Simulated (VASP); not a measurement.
# Ge2As in VASP: notebook, part 2 of 2

VASP 6.6.1.

### Step 5. Single point, PBE

INCAR

```
PREC     = Accurate       # precision mode
ENCUT    = 520            # plane-wave cutoff, eV
EDIFF    = 1E-7           # SCF threshold, eV
ISMEAR   = -1             # smearing method
SIGMA    = 0.1861         # smearing width, eV
LREAL    = Auto         
LASPH    = True           # aspherical terms in the spheres
NELM     = 100            # most SCF steps
ALGO     = Normal         # electronic algorithm
ISIF     = 2              # what is computed and relaxed
LWAVE    = False          # write WAVECAR
LCHARG   = False          # write CHGCAR
GGA      = PE             # functional
ISYM     = 0            
NBANDS   = 132            # bands
```

KPOINTS

```
Automatic mesh
0
Gamma
  1 1 1
  0.25 0.25 0.25
```

POSCAR

```
Ge2As
1.0
    8.2985660000      0.1181100000      0.0324410000
    0.1181100000      7.7552490000     -0.1054300000
    0.0324410000     -0.1054300000      7.8345330000
As Ge
7 14
Direct
    0.6110090568      0.1774928906      0.8408597335
    0.6562538582      0.1935218665      0.1298720012
    0.4344704314      0.8064915159      0.8674743913
    0.7581368225      0.5547797395      0.4108845685
    0.6025430480      0.6072031448      0.0799292477
    0.9042893337      0.9506769720      0.4393460112
    0.2079482144      0.0857289976      0.0324147413
    0.1886552913      0.6354216661      0.7865343525
    0.5883397805      0.9775536221      0.4704122310
    0.3768423170      0.3311338004      0.0487329998
    0.4532356230      0.6064157480      0.6492249117
    0.4752855416      0.9250284859      0.1530609438
    0.8249566299      0.9520473911      0.9635227701
    0.1443579543      0.2765078410      0.4856708250
    0.2190617338      0.8038585076      0.3945012703
    0.8811150046      0.4537152407      0.0861155280
    0.5306822519      0.3564947059      0.4589783940
    0.1783798985      0.4950267096      0.2365535819
    0.7822694940      0.7883176697      0.6449176648
    0.9205451905      0.1352830326      0.7179094764
    0.2094126328      1.0520884798      0.7038400544
```

Started as:

```sh
$ cat potpaw_PBE.64/As/POTCAR potpaw_PBE.64/Ge_d/POTCAR > POTCAR
$ mpirun -np 1 vasp_std > vasp.out
```

Wall time 2.2 min (1 thread of Intel Xeon Platinum 8488C (Sapphire Rapids), shared host); peak memory 0.5 GiB.

It converged, with:

| Quantity | Value |
| --- | --- |
| Free energy | -85.2951 eV |
| Pressure | 2.8 GPa |
| Largest force | 2.845 eV/Å |
| Band gap on the k mesh | zero (an odd number of electrons rules out a gap without spin polarisation) |

Forces in eV/Å, atoms in the order of the input:
```
As  -0.222  0.208 -2.829
As   1.464  0.342  2.060
As  -0.028  0.965  0.050
As   0.507 -0.581 -1.113
As   0.076  0.285  0.365
As   1.211  1.556 -1.724
As  -0.903 -0.281  0.713
Ge  -1.262 -0.071 -0.068
Ge  -0.617  0.383 -0.022
Ge   0.095  1.074 -0.510
Ge   0.077 -1.154 -1.578
Ge  -0.481  0.020  1.469
Ge   0.258 -1.117  0.323
Ge   0.028  0.516 -0.209
Ge   0.271  0.004  0.435
Ge  -0.092 -0.233  0.552
Ge  -0.058 -0.679 -0.190
Ge  -0.260  0.519  0.460
Ge  -0.590 -1.646  1.742
Ge  -0.692  1.111  0.054
Ge   1.218 -1.220  0.018
```

Stress tensor (GPa, compression positive):
```
 1.59  0.68 -2.06
 0.68  1.96  0.70
-2.06  0.70  4.79
```

Levels at points of the mesh, in eV from the Fermi level:
```
           k point  band 111  band 112  band 113  band 114  band 115  band 116  band 117  band 118  band 119  band 120
(0.25, 0.25, 0.25)     -0.90     -0.74     -0.62     -0.46     -0.21      0.09      0.23      0.35      0.41      0.60
```

Caveat: the k points lie up to 0.81 Å⁻¹ apart, too coarse for converged energies and pressures of a metal; the atoms stand as in a frame of molecular dynamics.

### Step 6. Single point, PBE

INCAR

```
SYSTEM = Ge2As
PREC     = Accurate       ! precision mode
ENCUT    = 520            ! plane-wave cutoff, eV
EDIFF    = 1E-6           ! SCF threshold, eV
ISMEAR   = -1             ! smearing method
SIGMA    = 0.1034         ! smearing width, eV
LREAL    = Auto         
LASPH    = .True.         ! aspherical terms in the spheres
NELM     = 80             ! most SCF steps
ALGO     = Normal         ! electronic algorithm
ISIF     = 2              ! what is computed and relaxed
LWAVE    = .False.        ! write WAVECAR
LCHARG   = .False.        ! write CHGCAR
GGA      = PE             ! functional
NBANDS   = 132            ! bands
ISYM     = 0
```

KPOINTS is that of step 5.

POSCAR

```
Ge2As
1.0
    8.2985660000      0.1181100000      0.0324410000
    0.1181100000      7.7552490000     -0.1054300000
    0.0324410000     -0.1054300000      7.8345330000
As Ge
7 14
Direct
    0.5792542039      0.1801849902      0.8233442016
    0.6556465064      0.1972356565      0.1408615838
    0.4465029820      0.8211224388      0.8590291132
    0.7662164321      0.5182097066      0.4252217742
    0.6023035391      0.6375157828      0.1220782349
    0.8984530556      0.9607287238      0.4225625080
    0.2302374168      0.0902962456      0.0315869243
    0.1873197047      0.6387405109      0.7989095934
    0.5948765597      1.0354623942      0.5083426683
    0.3832454051      0.3763929201      0.0415814499
    0.4638601934      0.5936058798      0.6469214922
    0.4460615187      0.9139772516      0.1958692292
    0.8317000565      0.9163244321      0.9624891367
    0.1314032384      0.2597038635      0.4949271036
    0.1983094464      0.8203896243      0.4008739667
    0.8819897074      0.4678993521      0.0594497465
    0.5178769362      0.3361553366      0.4400529568
    0.1687558956      0.5095290068      0.2595663370
    0.7717854138      0.7970899029      0.6722208839
    0.8834131080      0.1632851655      0.7024569748
    0.2258619211      0.0267114459      0.6783407513
```

Potentials or basis: VASP PAW PBE potentials, release 64 (As, Ge_d).

Started as:

```sh
$ cat potpaw_PBE.64/As/POTCAR potpaw_PBE.64/Ge_d/POTCAR > POTCAR
$ mpirun -np 1 vasp_std > vasp.out
```

Run time: 1.8 min. Hardware: 1 thread of Intel Xeon Platinum 8488C (Sapphire Rapids), shared host; peak memory 0.49 GiB.

The run converged. Its results:

```yaml
Free_energy: -86.1541 eV
Pressure: -0.5 GPa
Largest_force: 1.531 eV/Å
Band_gap_on_the_k_mesh: zero (an odd number of electrons rules out a gap without spin polarisation)
```

Forces in eV/Å, atoms in the order of the input:
```
As   0.157  0.346 -0.373
As   0.623  0.235 -0.031
As  -0.179  0.590  0.482
As   0.219  0.452 -0.705
As   0.524 -0.617  0.043
As   0.458  0.322 -0.073
As  -0.487  0.110  0.032
Ge  -0.239 -0.025 -0.365
Ge  -0.290 -1.306 -0.140
Ge  -0.142  0.044 -0.208
Ge  -0.398 -0.689 -0.486
Ge  -0.357  0.737  1.098
Ge   0.304  0.314  0.930
Ge  -0.188  1.055 -0.567
Ge   0.225  0.069  0.364
Ge  -0.461 -0.423  0.431
Ge  -0.212  0.618 -0.567
Ge  -0.273 -0.449  0.107
Ge  -0.117 -0.904 -1.229
Ge   0.272  0.419  0.606
Ge   0.562 -0.898  0.650
```

Stress tensor (GPa, compression positive):
```
-2.48  0.60 -1.03
 0.60 -0.08  0.97
-1.03  0.97  1.00
```

Levels at points of the mesh, in eV from the Fermi level:
| k point | band 112 | band 113 | band 114 | band 115 | band 116 | band 117 | band 118 | band 119 | band 120 | band 121 |
| --- | --- | --- | --- | --- | --- | --- | --- | --- | --- | --- |
| (0.25, 0.25, 0.25) | -0.64 | -0.48 | -0.34 | -0.18 | -0.02 | 0.20 | 0.34 | 0.62 | 0.73 | 1.02 |

Caveat: the k points lie up to 0.81 Å⁻¹ apart, too coarse for converged energies and pressures of a metal; the atoms stand as in a frame of molecular dynamics.

### Step 7. The runs side by side

```tsv
cell	smearing	gap on the mesh (eV)	pressure (GPa)	largest force (eV/Å)
as given, atomic positions A	fermi-dirac 0.2585 eV	none	1.5	7.40
as given, atomic positions B	fermi-dirac 0.1861 eV	none	0.8	2.34
as given, atomic positions C	fermi-dirac 0.1861 eV	none	1.3	2.41
as given, atomic positions D	fermi-dirac 0.1861 eV	none	2.8	2.85
as given, atomic positions E	fermi-dirac 0.1034 eV	none	-0.5	1.53
```

Alike in all rows: task single point; level PBE; potentials or basis VASP PAW PBE potentials, release 64 (As, Ge_d); no spin polarisation; k mesh 1 × 1 × 1, shifted; cutoff (eV) 520.

Caveats: all runs use coarse meshes; the atoms stand as in a frame of molecular dynamics.

Absolute energies hang on the potentials; compare differences alone.
